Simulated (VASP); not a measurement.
CrCoN: single point with PBE

CrCoN:

```
CELL_PARAMETERS angstrom
5.47459 0.00000 0.00000
-2.73729 4.74113 0.00000
0.00000 0.00000 3.27829
ATOMIC_POSITIONS crystal
Co 0.25150 0.00000 0.00000
Co 0.74850 0.74850 0.00000
Co 0.00000 0.25150 0.00000
Cr 0.57290 0.00000 0.50000
Cr 0.42710 0.42710 0.50000
Cr 0.00000 0.57290 0.50000
N 0.00000 0.00000 0.50000
N 0.33330 0.66670 0.00000
N 0.66670 0.33330 0.00000
```

The cell was built by a generator and needn't be a form met in nature.

| Item | Value |
| --- | --- |
| Program | VASP 6.6.1 |
| Task | single point |
| Functional | PBE |
| Potentials or basis | VASP PAW PBE potentials, release 64 (Co, Cr_pv, N) |
| Cutoff | 520 eV |
| k mesh | 4 × 4 × 6 |
| Occupations | fermi-dirac, width 0.1 eV |
| Spin | no spin polarisation |
| Dipole correction | no |
| Further INCAR settings | ALGO = Normal; EDIFF = 1e-06; NBANDS = 49 |

The pressure is -19.4 GPa. The largest force is 1.325 eV/Å and the band gap on the k mesh is none (metal or under the smearing width).

Forces on the atoms (eV/Å):
```
Co   1.120  0.000  0.000
Co  -0.560 -0.971  0.000
Co  -0.560  0.970  0.000
Cr   1.324  0.001  0.000
Cr  -0.662 -1.147  0.000
Cr  -0.662  1.147  0.000
N    0.000  0.000  0.000
N    0.001  0.000  0.000
N   -0.001  0.000  0.000
```

Stress tensor (GPa, compression positive):
```
-22.50   0.00   0.00
  0.00 -22.50   0.00
  0.00   0.00 -13.25
```

Levels at points of the mesh, in eV from the Fermi level:
| k point | band 37 | band 38 | band 39 | band 40 | band 41 | band 42 |
| --- | --- | --- | --- | --- | --- | --- |
| (0.00, 0.00, 0.00) | -0.29 | -0.29 | -0.17 | -0.12 | -0.12 | 0.19 |
| (0.50, 0.00, 0.00) | -0.56 | -0.02 | 0.07 | 0.11 | 0.19 | 0.49 |
| (0.50, 0.50, 0.00) | -0.56 | -0.03 | 0.07 | 0.11 | 0.19 | 0.49 |
| (0.00, 0.00, 0.50) | -0.30 | -0.30 | -0.18 | -0.02 | -0.02 | 0.10 |
| (0.50, 0.00, 0.50) | -0.23 | -0.23 | 0.17 | 0.18 | 0.39 | 0.45 |
| (0.50, 0.50, 0.50) | -0.23 | -0.23 | 0.17 | 0.18 | 0.39 | 0.45 |

It took 2.7 min on 1 thread of Intel(R) Xeon(R) Platinum 8488C (Sapphire Rapids), with other jobs on the host, peak memory 0.25 GiB.

Caveat: so large a pressure means that the cell lies far from this level's equilibrium, or that cutoff or potentials fall short; the run has no spin polarisation; forces of over 1 eV/Å show positions far from the minimum, so gaps and moduli don't describe the material at rest. Spin polarisation is off, so any magnetic state and its effect on volume and gap are missing.
